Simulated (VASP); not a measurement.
LiTi:

```
Li Ti
1.0
     2.23558   -1.32683    0.00000
     2.23558    1.32683    0.00000
    -0.99419    0.00000    4.48795
Li Ti
1 1
Cartesian
  1.2229 0.0000 1.1025
  2.2540 0.0000 3.3855
```

The cell was built by a generator and needn't be a form met in nature.

| Property | Result |
| --- | --- |
| Program | VASP 6.6.1 |
| Task | relaxation of the atoms |
| Functional | LDA |
| Potentials or basis | VASP PAW LDA potentials, release 64 (Li_sv, Ti_sv) |
| Cutoff | 520 eV |
| k mesh | 12 × 12 × 6 |
| Occupations | methfessel-paxton, width 0.1 eV |
| Spin | no spin polarisation |

At the start: pressure 11.3 GPa; volume 13.31 Å³/atom.

Task: How do energy, volume and symmetry change on relaxing?

Result: Over 11 steps the energy falls by 28.3 meV/atom; space group Cm (No. 8, to 0.05 Å).

Step by step:
| step | energy change (eV) | largest force (eV/Å) | pressure (GPa) |
| --- | --- | --- | --- |
| 1 | 0.0000 | 0.2342 | 11.34 |
| 2 | -0.0044 | 0.1732 | 11.30 |
| 3 | -0.0080 | 0.2236 | 11.29 |
| 4 | -0.0118 | 0.2169 | 11.27 |
| 5 | -0.0223 | 0.1974 | 11.29 |
| 6 | -0.0387 | 0.1654 | 11.33 |
| 7 | -0.0526 | 0.1984 | 11.38 |
| 8 | -0.0489 | 0.3068 | 11.39 |
| 9 | -0.0559 | 0.0228 | 11.32 |
| 10 | -0.0561 | 0.0212 | 11.33 |
| 11 | -0.0565 | 0.0162 | 11.31 |

Final structure:
```
Li Ti
1.0
     2.23558   -1.32683    0.00000
     2.23558    1.32683    0.00000
    -0.99419    0.00000    4.48795
Li Ti
1 1
Direct
  0.26016 0.26016 0.25007
  0.73983 0.73983 0.74993
```

Caveat: the cutoff is under 1.25 times the usual one of these potentials, so pressure, stress and relaxed cells hold a basis-set (Pulay) error.

The LDA relaxation behind this (2 atoms in its input) took 7.9 min on one MPI rank of Intel Xeon Platinum 8375C (Ice Lake). Launch command: `mpirun -np 1 vasp_std > vasp.out`. The host was shared, so the time is rough.
